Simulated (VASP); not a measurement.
# Ga2Os (P1) in VASP: single point with PBE

Aim: the single point of Ga2Os with PBE.

Program: VASP 6.6.1. These are calculated values, not measurements. Logs are shortened: lines on timing, memory, paths and dates and some standing lists are left out, and cuts for length are marked.

## 1. The cell of the first run

The typed cell holds 6 atoms: a = 4.655 Å, b = 4.869 Å, c = 4.657 Å, α = 104.19°, β = 59.47°, γ = 118.33°.

## 2. Single point, PBE

Input file INCAR:

```
ALGO = Normal
EDIFF = 1E-6
ENCUT = 600
GGA = PE
GGA_COMPAT = False
ISIF = 2
ISMEAR = 1
LASPH = True
LCHARG = True
LELF = True
LREAL = False
LVHAR = True
LWAVE = False
NBANDS = 43
NELM = 120
PREC = Accurate
SIGMA = 0.0325
```

Input file KPOINTS:

```
Automatic mesh
0
Gamma
  5 4 5
  0.5 0 0
```

Input file POSCAR:

```
Ga2Os
1.0
    0.0220760000      4.6552100000      0.0095770000
   -0.0225680000     -2.3187680000      4.2808120000
    4.0225350000      2.3467980000     -0.0060760000
Os Ga
2 4
Direct
    0.0544850000      0.9996130000      0.9260010000
    0.2510420000      0.4675250000      0.4673680000
    0.7066950000      0.0417640000      0.6693320000
    0.3227400000      0.9986640000      0.3105180000
    0.6046700000      0.5383960000      0.8321260000
    0.9142710000      0.5229630000      0.1620560000
```

Potentials or basis: VASP PAW PBE potentials, release 64 (Os, Ga_d).

Launch:

```console
cat potpaw_PBE.64/Os/POTCAR potpaw_PBE.64/Ga_d/POTCAR > POTCAR
mpirun -np 1 vasp_std > vasp.out
```

OUTCAR:

```text
EDIFF = 1E-6
   ENCUT = 600
   GGA = PE
   ISIF = 2
   ISMEAR = 1
   LASPH = True
   LREAL = False
   NELM = 120
   PREC = Accurate

 ion  position               nearest neighbor table
   1  0.054  1.000  0.926-   5 2.37   6 2.47   4 2.48   3 2.55   3 2.56   5 2.58   4 2.65   6 2.76
                             4 2.93   3 2.99   2 3.00   2 3.11   2 3.15   2 3.39
   2  0.251  0.468  0.467-   3 2.27   4 2.35   6 2.56   5 2.57   4 2.68   6 2.72   5 2.75   5 2.78
                             6 2.80   3 2.88   1 3.00   1 3.11   1 3.15   1 3.39
   3  0.707  0.042  0.669-   2 2.27   5 2.50   5 2.54   1 2.55   1 2.56   4 2.57   4 2.59   2 2.88
                             1 2.99
   4  0.323  0.999  0.311-   2 2.35   6 2.41   1 2.48   3 2.57   3 2.59   6 2.61   1 2.65   2 2.68
                             1 2.93
   5  0.605  0.538  0.832-   1 2.37   3 2.50   3 2.54   2 2.57   1 2.58   6 2.62   6 2.69   6 2.74
                             2 2.75   2 2.78
   6  0.914  0.523  0.162-   4 2.41   1 2.47   2 2.56   4 2.61   5 2.62   5 2.69   2 2.72   5 2.74
                             1 2.76   2 2.80

  LATTYP: Found a triclinic cell.
 ALAT       =     4.6570683479
 B/A-ratio  =     1.2570978531
 C/A-ratio  =     0.9996143169
 COS(alpha) =     0.0095299785
 COS(beta)  =     0.5080083510
 COS(gamma) =     0.5916094060

  Lattice vectors:

 A1 = (  -4.0225350000,  -2.3467980000,   0.0060760000)
 A2 = (  -3.9999670000,  -0.0280300000,  -4.2747360000)
 A3 = (  -0.0220760000,  -4.6552100000,  -0.0095770000)

Analysis of symmetry for initial positions (statically):
=====================================================================
 Subroutine PRICEL returns:
 Original cell was already a primitive cell.

 Routine SETGRP: Setting up the symmetry group for a
 triclinic supercell.

 Subroutine GETGRP returns: Found  1 space group operations
 (whereof  1 operations were pure point group operations)
 out of a pool of  2 trial point group operations.

The static configuration has the point symmetry C_1 .

Analysis of symmetry for dynamics (positions and initial velocities):
=====================================================================
 Subroutine PRICEL returns:
 Original cell was already a primitive cell.

 Routine SETGRP: Setting up the symmetry group for a
 triclinic supercell.

 Subroutine GETGRP returns: Found  1 space group operations
[... 104 lines left out ...]
   ICHARG =      2    charge: 1-file 2-atom 10-const
   ISPIN  =      1    spin polarized calculation?
   LNONCOLLINEAR =      F non collinear calculations
   LSORBIT =      F    spin-orbit coupling
   LASPH  =      T    aspherical Exc in radial PAW
   ENCUT  =  600.0 eV  44.10 Ry    6.64 a.u.   9.30  9.72  9.30*2*pi/ulx,y,z
   NELM   =    120;   NELMIN=  2; NELMDL= -5     # of ELM steps
   EDIFF  = 0.1E-05   stopping-criterion for ELM
   LREAL  =      F    real-space projection
[... 7 lines left out ...]
   TEBEG  =    0.0;   TEEND  =   0.0 temperature during run
   PSTRESS=    0.0 pullay stress
   NELECT =      68.0000    total number of electrons
   NUPDOWN=      -1.0000    fix difference up-down
   EMIN   =  10.00;   EMAX   =-10.00  energy-range for DOS
   EFERMI =   0.00;   METHOD = LEGACY
   ISMEAR =     1;   SIGMA  =   0.03  broadening in eV -4-tet -1-fermi 0-gaus
   EFERMI_NEDOS =   21; number of points for ismear=-14 and -15
   IALGO  =     38    algorithm
   IMIX   =      4    mixing-type and parameters
     AMIX     =   0.40;   BMIX     =  1.00
     AMIX_MAG =   1.60;   BMIX_MAG =  1.00
  volume/ion in A,a.u.               =      13.34        90.01
  Fermi-wavevector in a.u.,A,eV,Ry     =   1.550590  2.930190 32.712883  2.404329
  Thomas-Fermi vector in A             =   2.655231
   LORBIT       =      0    0 simple, 1 ext, 2 COOP (PROOUT), +10 PAW based schemes
   GGA     = PE    functional components
   LHFCALC =     F    Hartree Fock is set to
   AEXX    =    0.0000 exact exchange contribution
   IVDW    =     0    specifies the selected vdW correction
   LEPSILON=     F    determine dielectric tensor
   LRPA    =     F    only Hartree local field effects (RPA)
 non-spin polarized calculation
 Methfessel and Paxton  Order N= 1 SIGMA  =   0.03
  energy-cutoff  :      600.00
  volume of cell :       80.03
 maximum number of plane-waves:      2682
 NGX is ok and might be reduce to    40
   NGX = 19   NGY = 19   NGZ = 19

 number of electron      68.0000005 magnetization

 Free energy of the ion-electron system (eV)
  ---------------------------------------------------
  ext. energy  EPLUGINS =         0.00000000
  ---------------------------------------------------
  free energy    TOTEN  =       -33.12079819 eV

  energy without entropy =      -33.12081703  energy(sigma->0) =      -33.12080447

 E-fermi :   9.0594     XC(G=0): -13.3344

 val. band max:        9.0320450293   @ k =   0.5000  -0.0000   0.0000
 cond. band min:       9.4521932341   @ k =   0.5000  -0.2500   0.4000
 fundamental gap:      0.4201482048
 Fermi energy:         9.0594062009

 k-point     1 :       0.1000   -0.0000    0.0000
  band No.  band energies     occupation
      1      -6.2643      2.00000
      2      -6.1893      2.00000
      3      -6.1512      2.00000
      4      -6.0794      2.00000
      5      -6.0121      2.00000
      6      -5.9769      2.00000
[... 1093 lines left out ...]
     42      15.8340      0.00000
     43      16.1859      0.00000

 [... further k-points ...]

------------------------ aborting loop because EDIFF is reached ----------------------------------------

  FORCE on cell =-STRESS in cart. coord.  units (eV):
  Direction    XX          YY          ZZ          XY          YZ          ZX
  --------------------------------------------------------------------------------------
  -------------------------------------------------------------------------------------
  Total       13.4888933     12.9692789     17.8744011     -2.0752496      1.9323926     -1.8277744
  in kB      270.0501072    259.6473316    357.8487740    -41.5468759     38.6868522    -36.5923780
  external PRESSURE =     295.8487376 kB  Pullay stress =       0.0000000 kB

 VOLUME and BASIS-vectors are now :
 -----------------------------------------------------------------------------
  energy-cutoff  :      600.00
  volume of cell :       80.03
      direct lattice vectors                 reciprocal lattice vectors
     0.022076000  4.655210000  0.009577000    -0.125357358  0.215169138  0.115888819
    -0.022568000 -2.318768000  4.280812000     0.000634281 -0.000483055  0.233342231
     4.022535000  2.346798000 -0.006076000     0.249290983 -0.001183576  0.000673134

 POSITION                                       TOTAL-FORCE (eV/Angst)
 -----------------------------------------------------------------------------------
      3.70351      0.10891      4.27405         2.973684      0.347493      1.549247
      1.87500      1.18139      2.00095        -0.901719      0.331657      5.562351
      2.70707      4.76376      0.18148        -0.115763     -2.685241     -2.508167
      1.23366     -0.08452      4.27630        -0.816110      2.385963     -1.061201
      3.34845      3.51928      2.30551        -0.797467     -1.354098     -1.709792
      0.66026      3.42381      2.24648        -0.342625      0.974225     -1.832437
 -----------------------------------------------------------------------------------
    total drift:                               -0.000771      0.000899     -0.000507

  FREE ENERGIE OF THE ION-ELECTRON SYSTEM (eV)
  ---------------------------------------------------
  free  energy   TOTEN  =       -33.1207981902 eV

  energy  without entropy=      -33.1208170334  energy(sigma->0) =      -33.12080447
```

stdout:

```text
POSCAR found type information on POSCAR OsGa
 POSCAR found :  2 types and       6 ions
 scaLAPACK will be used
 LDA part: xc-table for (Slater+PW92), standard interpolation
 POSCAR, INCAR and KPOINTS ok, starting setup
 FFT: planning ... GRIDC
 FFT: planning ... GRID_SOFT
 FFT: planning ... GRID
 WAVECAR not read
 entering main loop
```

Run time: 5.1 min. Hardware: 1 thread of Intel Xeon 8259CL, shared host; peak memory 0.34 GiB.

What came out:

```yaml
Free_energy: -33.1208 eV
Pressure: 29.6 GPa
Largest_force: 5.645 eV/Å
Band_gap_on_the_k_mesh: 0.42 eV (least direct gap 0.70 eV)
```

Forces in eV/Å, atoms in the order of the input:
```
Os   2.974  0.347  1.549
Os  -0.902  0.332  5.562
Ga  -0.116 -2.685 -2.508
Ga  -0.816  2.386 -1.061
Ga  -0.797 -1.354 -1.710
Ga  -0.343  0.974 -1.832
```

Stress tensor (GPa, compression positive):
```
27.01 -4.15 -3.66
-4.15 25.96  3.87
-3.66  3.87 35.78
```

Caveat: the stress differs along the axes, from 26 to 36 GPa; spin-orbit coupling is left out, which moves the levels of the heavy elements; a shifted mesh leaves out Γ, where band edges can lie; forces of over 1 eV/Å act on the atoms, so gaps and moduli don't describe the material at rest.
